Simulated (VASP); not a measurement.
Output of a VASP run:

OSZICAR:
```
...
DAV:   4    -0.249735234020E+02   -0.82931E-01   -0.82890E-01  1156   0.717E+00
DAV:   5    -0.249756879621E+02   -0.21646E-02   -0.21643E-02  1177   0.104E+00    0.529E+01
DAV:   6    -0.234688028772E+02    0.15069E+01   -0.47335E+00  1015   0.111E+01    0.382E+01
DAV:   7    -0.234150710380E+02    0.53732E-01   -0.18187E+00  1099   0.848E+00    0.377E+00
DAV:   8    -0.233486278563E+02    0.66443E-01   -0.32287E-01   994   0.366E+00    0.200E+00
DAV:   9    -0.233468922591E+02    0.17356E-02   -0.32993E-02  1276   0.118E+00    0.867E-01
DAV:  10    -0.233469698932E+02   -0.77634E-04   -0.30436E-03  1127   0.324E-01    0.351E-01
DAV:  11    -0.233471799223E+02   -0.21003E-03   -0.95439E-04  1102   0.185E-01    0.339E-01
DAV:  12    -0.233471401403E+02    0.39782E-04   -0.15813E-04  1113   0.720E-02    0.987E-02
DAV:  13    -0.233471486206E+02   -0.84803E-05   -0.21209E-05  1142   0.321E-02    0.125E-02
DAV:  14    -0.233471531530E+02   -0.45323E-05   -0.54879E-06  1099   0.161E-02    0.883E-03
DAV:  15    -0.233471533520E+02   -0.19901E-06   -0.26844E-07  1159   0.389E-03    0.304E-03
DAV:  16    -0.233471534341E+02   -0.82139E-07   -0.12364E-07   859   0.229E-03
   1 F= -.23347153E+02 E0= -.23347153E+02  d E =-.233472E+02
       N       E                     dE             d eps       ncg     rms          rms(c)
DAV:   1    -0.233475010813E+02   -0.34773E-03   -0.12965E-02   875   0.780E-01    0.134E-01
DAV:   2    -0.233473065152E+02    0.19457E-03   -0.71416E-04  1085   0.182E-01    0.593E-02
DAV:   3    -0.233472751642E+02    0.31351E-04   -0.81081E-05  1127   0.511E-02    0.263E-02
DAV:   4    -0.233472686248E+02    0.65394E-05   -0.12351E-05  1116   0.216E-02    0.157E-02
DAV:   5    -0.233472666515E+02    0.19733E-05   -0.54256E-06  1071   0.137E-02    0.634E-03
DAV:   6    -0.233472668985E+02   -0.24703E-06   -0.52542E-07  1064   0.503E-03    0.315E-03
DAV:   7    -0.233472669886E+02   -0.90135E-07   -0.15569E-07   800   0.238E-03
   2 F= -.23347267E+02 E0= -.23347267E+02  d E =-.113555E-03
       N       E                     dE             d eps       ncg     rms          rms(c)
DAV:   1    -0.233480105321E+02   -0.74363E-03   -0.37002E-02   840   0.132E+00    0.224E-01
DAV:   2    -0.233474556714E+02    0.55486E-03   -0.20307E-03  1085   0.308E-01    0.100E-01
DAV:   3    -0.233473655505E+02    0.90121E-04   -0.23212E-04  1120   0.869E-02    0.448E-02
DAV:   4    -0.233473465409E+02    0.19010E-04   -0.35164E-05  1130   0.364E-02    0.265E-02
DAV:   5    -0.233473407083E+02    0.58326E-05   -0.15925E-05  1057   0.235E-02    0.106E-02
DAV:   6    -0.233473414978E+02   -0.78948E-06   -0.15319E-06  1071   0.860E-03    0.531E-03
DAV:   7    -0.233473418072E+02   -0.30944E-06   -0.48136E-07  1001   0.409E-03    0.196E-03
DAV:   8    -0.233473419009E+02   -0.93720E-07   -0.90886E-08   779   0.206E-03
   3 F= -.23347342E+02 E0= -.23347342E+02  d E =-.188467E-03
       N       E                     dE             d eps       ncg     rms          rms(c)
DAV:   1    -0.233473631968E+02   -0.21390E-04   -0.45965E-03   840   0.368E-01    0.914E-02
DAV:   2    -0.233473703607E+02   -0.71639E-05   -0.21757E-04   924   0.951E-02    0.515E-02
DAV:   3    -0.233473689011E+02    0.14596E-05   -0.89529E-06  1141   0.198E-02    0.181E-02
DAV:   4    -0.233473688420E+02    0.59112E-07   -0.16929E-06  1071   0.745E-03    0.700E-03
DAV:   5    -0.233473688946E+02   -0.52649E-07   -0.14411E-07   693   0.253E-03
   4 F= -.23347369E+02 E0= -.23347369E+02  d E =-.269937E-04
```

**OUTCAR**
```
------------------------ aborting loop because EDIFF is reached ----------------------------------------
  FORCE on cell =-STRESS in cart. coord.  units (eV):
  Direction    XX          YY          ZZ          XY          YZ          ZX
  --------------------------------------------------------------------------------------
  Total        0.0801273      0.0801273      0.0775251      0.0000000     -0.0000000     -0.0000000
  in kB        1.7373472      1.7373470      1.6809268      0.0000000     -0.0000000     -0.0000000
  external PRESSURE =       1.7185403 kB  Pullay stress =       0.0000000 kB
  volume of cell :       73.89
      direct lattice vectors                 reciprocal lattice vectors
     1.796645630 -3.111881306 -0.000000000     0.278296394 -0.160674509 -0.000000000
     1.796645630  3.111881306  0.000000000     0.278296394  0.160674509  0.000000000
    -0.000000000 -0.000000000  6.608287634     0.000000000 -0.000000000  0.151325132
  FREE ENERGIE OF THE ION-ELECTRON SYSTEM (eV)
  ---------------------------------------------------
  free  energy   TOTEN  =       -23.3473688946 eV

  energy  without entropy=      -23.3473688946  energy(sigma->0) =      -23.34736889

 reached required accuracy - stopping structural energy minimisation
```
(Selected blocks of OUTCAR.)

POSCAR:
```
HfS2
1
    1.7996704694    -3.1171204798     0.0000000000
    1.7996704694     3.1171204798     0.0000000000
    0.0000000000     0.0000000000     6.5860922295
Hf S
1 2
Direct
  1.0000000000   0.0000000000   0.0000000000
  0.3333330000   0.6666670000   0.2184276478
  0.6666670000   0.3333330000   0.7815723522
```

Reconstruct the remaining input files.

This is not unique; one that fits is the input of the run itself, AM05 GGA, plane waves, VASP's PBE PAW potentials (set 64).

**INCAR**
```
ALGO = Normal
EDIFF = 1E-7
EDIFFG = -0.01
ENCUT = 520
GGA = AM
IBRION = 2
ISIF = 4
ISMEAR = 0
LASPH = .TRUE.
LCHARG = .FALSE.
LMAXMIX = 6
LREAL = .FALSE.
LWAVE = .FALSE.
NELM = 100
NSW = 30
PREC = Accurate
SIGMA = 0.05
SYSTEM = HfS2
```

File KPOINTS:
```
Automatic
0
G
 7 7 4
```

POTCAR, in this order: Hf_pv S (PBE.64 set). Program: vasp_std.

Without a dispersion term in the relaxation, distances and binding between the weakly bound layers, chains or molecules are unreliable, and so is what depends on them.

The compound is HfS2 in the 1T layered structure. This run relaxes it. Symmetry was kept, so distortions that lower it aren't found.
